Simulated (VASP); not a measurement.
# TeRu3S3Cl (a cell with a defect) in VASP: single point with PBE

Aim: the single point of TeRu3S3Cl (a cell with a defect) with PBE.

All numbers are computed with VASP 6.6.1; they aren't measurements. Logs are shortened: lines on timing, memory, paths and dates and some standing lists are left out, and cuts for length are marked.

**1. The structure**

The cell holds a defect, 8 atoms: a = 5.427 Å, b = 5.433 Å, c = 5.438 Å, α = 84.02°, β = 84.58°, γ = 84.28°.

The cell was built by a generator and needn't be a form met in nature.

**2. Single point, PBE**

INCAR reads:

```
SYSTEM = TeRu3S3Cl
ALGO     = Fast           ! electronic algorithm
EDIFF    = 1E-6           ! SCF threshold, eV
ENCUT    = 520            ! plane-wave cutoff, eV
GGA      = PE             ! functional
ISIF     = 2              ! what is computed and relaxed
ISMEAR   = -1             ! smearing method
LASPH    = .True.         ! aspherical terms in the spheres
LCHARG   = .False.        ! write CHGCAR
LREAL    = .False.        ! projectors in reciprocal space
LWAVE    = .False.        ! write WAVECAR
NBANDS   = 46             ! bands
NELM     = 100            ! most SCF steps
PREC     = Accurate       ! precision mode
SIGMA    = 0.1            ! smearing width, eV
```

KPOINTS reads:

```
Automatic mesh
0
Gamma
  4 4 4
  0 0.5 0
```

POSCAR reads:

```
TeRu3S3Cl
1.0
    3.6409380000      2.1141370000      3.4241530000
   -3.6458460000      2.0936370000      3.4419260000
   -0.0202080000     -4.2139160000      3.4368040000
Te S Ru Cl
1 3 3 1
Direct
    0.2492930000      0.2571720000      0.2423710000
    0.5641530000      0.5605230000      0.5718540000
    0.9895410000      0.4636300000      0.9740810000
    0.9626320000      0.9662590000      0.4690150000
    0.7502070000      0.2137530000      0.7576920000
    0.7735830000      0.7682590000      0.1953510000
    0.2093040000      0.7546340000      0.7719070000
    0.4709960000      0.9954100000      0.9734060000
```

Potentials or basis: VASP PAW PBE potentials, release 64 (Te, S, Ru_pv, Cl).

On the command line:

```console
> cat potpaw_PBE.64/Te/POTCAR potpaw_PBE.64/S/POTCAR potpaw_PBE.64/Ru_pv/POTCAR potpaw_PBE.64/Cl/POTCAR > POTCAR
> mpirun -np 1 vasp_std > vasp.out
```

OUTCAR:

```text
SYSTEM = TeRu3S3Cl
   EDIFF = 1E-6
   ENCUT = 520
   GGA = PE
   ISIF = 2
   ISMEAR = -1
   LASPH = .True.
   LREAL = .False.
   NELM = 100
   PREC = Accurate

 ion  position               nearest neighbor table
   1  0.249  0.257  0.242-   3 2.26   8 2.32   4 2.48
   2  0.564  0.561  0.572-   5 2.24   7 2.33   6 2.47
   3  0.990  0.464  0.974-   7 2.21   1 2.26   6 2.31   5 2.43
   4  0.963  0.966  0.469-   6 2.29   5 2.32   7 2.35   1 2.48
   5  0.750  0.214  0.758-   8 2.19   2 2.24   4 2.32   3 2.43   6 3.21   7 3.35
   6  0.774  0.768  0.195-   4 2.29   3 2.31   8 2.31   2 2.47   7 3.14   5 3.21
   7  0.209  0.755  0.772-   3 2.21   2 2.33   4 2.35   8 2.43   6 3.14   5 3.35
   8  0.471  0.995  0.973-   5 2.19   6 2.31   1 2.32   7 2.43

  LATTYP: Found a triclinic cell.
 ALAT       =     5.4377493646
 B/A-ratio  =     1.3379313191
 C/A-ratio  =     1.6779921430
 COS(alpha) =     0.0029917109
 COS(beta)  =     0.6018902552
 COS(gamma) =     0.6695565709

  Lattice vectors:

 A1 = (   0.0202080000,   4.2139160000,  -3.4368040000)
 A2 = (  -3.6256380000,   6.3075530000,   0.0051220000)
 A3 = (   7.3069920000,   4.2344160000,  -3.4545770000)

Analysis of symmetry for initial positions (statically):
=====================================================================
 Subroutine PRICEL returns:
 Original cell was already a primitive cell.

 Routine SETGRP: Setting up the symmetry group for a
 triclinic supercell.

 Subroutine GETGRP returns: Found  1 space group operations
 (whereof  1 operations were pure point group operations)
 out of a pool of  2 trial point group operations.

The static configuration has the point symmetry C_1 .

Analysis of symmetry for dynamics (positions and initial velocities):
=====================================================================
 Subroutine PRICEL returns:
 Original cell was already a primitive cell.

 Routine SETGRP: Setting up the symmetry group for a
 triclinic supercell.

 Subroutine GETGRP returns: Found  1 space group operations
 (whereof  1 operations were pure point group operations)
 out of a pool of  2 trial point group operations.

The dynamic configuration has the point symmetry C_1 .

[... 110 lines left out ...]
   EDIFF  = 0.1E-05   stopping-criterion for ELM
   LREAL  =      F    real-space projection
   EDIFFG = 0.1E-04   stopping-criterion for IOM
   NSW    =      0    number of steps for IOM
   IBRION =     -1    ionic relax: 0-MD 1-quasi-New 2-CG
   NFREE  =      0    steps in history (QN), initial steepest desc. (CG)
   ISIF   =      2    stress and relaxation
   ISYM   =      2    0-nonsym 1-usesym 2-fastsym
   POTIM  = 0.5000    time-step for ionic-motion
   TEBEG  =    0.0;   TEEND  =   0.0 temperature during run
   PSTRESS=    0.0 pullay stress
   NELECT =      73.0000    total number of electrons
   NUPDOWN=      -1.0000    fix difference up-down
   EMIN   =  10.00;   EMAX   =-10.00  energy-range for DOS
   EFERMI =   0.00;   METHOD = LEGACY
   ISMEAR =    -1;   SIGMA  =   0.10  broadening in eV -4-tet -1-fermi 0-gaus
   EFERMI_NEDOS =   21; number of points for ismear=-14 and -15
   IALGO  =     68    algorithm
   IMIX   =      4    mixing-type and parameters
     AMIX     =   0.40;   BMIX     =  1.00
     AMIX_MAG =   1.60;   BMIX_MAG =  1.00
  volume/ion in A,a.u.               =      19.76       133.36
  Fermi-wavevector in a.u.,A,eV,Ry     =   1.265333  2.391132 21.783831  1.601066
  Thomas-Fermi vector in A             =   2.398591
   LORBIT       =      0    0 simple, 1 ext, 2 COOP (PROOUT), +10 PAW based schemes
   GGA     = PE    functional components
   LHFCALC =     F    Hartree Fock is set to
   AEXX    =    0.0000 exact exchange contribution
   IVDW    =     0    specifies the selected vdW correction
   LEPSILON=     F    determine dielectric tensor
   LRPA    =     F    only Hartree local field effects (RPA)
 non-spin polarized calculation
 RMM-DIIS sequential band-by-band and
  energy-cutoff  :      520.00
  volume of cell :      158.10
 maximum number of plane-waves:      4291
   NGX = 21   NGY = 21   NGZ = 21

 number of electron      72.9999993 magnetization

 Free energy of the ion-electron system (eV)
  ---------------------------------------------------
  ext. energy  EPLUGINS =         0.00000000
  ---------------------------------------------------
  free energy    TOTEN  =       -41.06757455 eV

  energy without entropy =      -40.80525169  energy(sigma->0) =      -40.93641312

 E-fermi :   7.4489     XC(G=0): -10.5664

 val. band max:        7.4373583680   @ k =  -0.2500   0.1250   0.0000
 cond. band min:       7.4549227553   @ k =  -0.2500   0.3750   0.5000
 fundamental gap:      0.0175643873
 Fermi energy:         7.4489060584

 k-point     1 :       0.0000    0.1250    0.0000
  band No.  band energies     occupation
      1     -35.2828      2.00000
      2     -35.1421      2.00000
      3     -35.1102      2.00000
      4     -35.0663      2.00000
      5     -35.0402      2.00000
      6     -34.9762      2.00000
[... 1165 lines left out ...]
     45      11.3136      0.00000
     46      12.8368      0.00000

 [... further k-points ...]

------------------------ aborting loop because EDIFF is reached ----------------------------------------

  FORCE on cell =-STRESS in cart. coord.  units (eV):
  Direction    XX          YY          ZZ          XY          YZ          ZX
  --------------------------------------------------------------------------------------
  -------------------------------------------------------------------------------------
  Total        3.6119804      2.9945214      4.6284476      0.7637782      0.3007537     -0.1718188
  in kB       36.6035025     30.3462253     46.9042950      7.7400632      3.0478129     -1.7411969
  external PRESSURE =      37.9513409 kB  Pullay stress =       0.0000000 kB

 VOLUME and BASIS-vectors are now :
 -----------------------------------------------------------------------------
  energy-cutoff  :      520.00
  volume of cell :      158.10
      direct lattice vectors                 reciprocal lattice vectors
     3.640938000  2.114137000  3.424153000     0.137250692  0.078813801  0.097441780
    -3.645846000  2.093637000  3.441926000    -0.137222613  0.079584715  0.096773139
    -0.020208000 -4.213916000  3.436804000     0.000681653 -0.158227008  0.096967547

 POSITION                                       TOTAL-FORCE (eV/Angst)
 -----------------------------------------------------------------------------------
     -0.03485      0.04413      2.57177        -1.265353     -2.169641      3.934296
     -0.00109     -0.04352      5.82637        -0.666713      0.788949     -0.434875
      1.89285     -1.04200      8.33185        -2.435955      1.059246     -2.176936
     -0.02743      2.08174      8.23390         0.320853     -1.397780     -0.371433
      1.93684     -1.15929      5.90858         1.084098      1.209629      1.192860
      0.01167      2.42072      5.96454         0.657284     -0.919981      0.601650
     -2.00482     -1.23032      5.96698        -0.268877      0.669146     -0.023796
     -1.93391     -1.02207      8.38430         2.574663      0.760433     -2.721766
 -----------------------------------------------------------------------------------
    total drift:                                0.000670     -0.000838      0.000400

  FREE ENERGIE OF THE ION-ELECTRON SYSTEM (eV)
  ---------------------------------------------------
  free  energy   TOTEN  =       -41.0675745485 eV

  energy  without entropy=      -40.8052516947  energy(sigma->0) =      -40.93641312
```

Run time: 2.4 min. Hardware: 1 thread of Intel Xeon Platinum 8488C (Sapphire Rapids), shared host; peak memory 0.37 GiB.

Results:

```
Free energy            : -41.0676 eV
Pressure               : 3.8 GPa
Largest force          : 4.668 eV/Å
Band gap on the k mesh : none (metal or under the smearing width)
```

Forces on the atoms (eV/Å):
```
Te  -1.265 -2.170  3.934
S   -0.667  0.789 -0.435
S   -2.436  1.059 -2.177
S    0.321 -1.398 -0.371
Ru   1.084  1.210  1.193
Ru   0.657 -0.920  0.602
Ru  -0.269  0.669 -0.024
Cl   2.575  0.760 -2.722
```

Caveat: an odd number of electrons without spin polarisation forces a metal; a magnetic or distorted state may lie lower. The run has no spin-orbit coupling, so splittings on Te are missing.
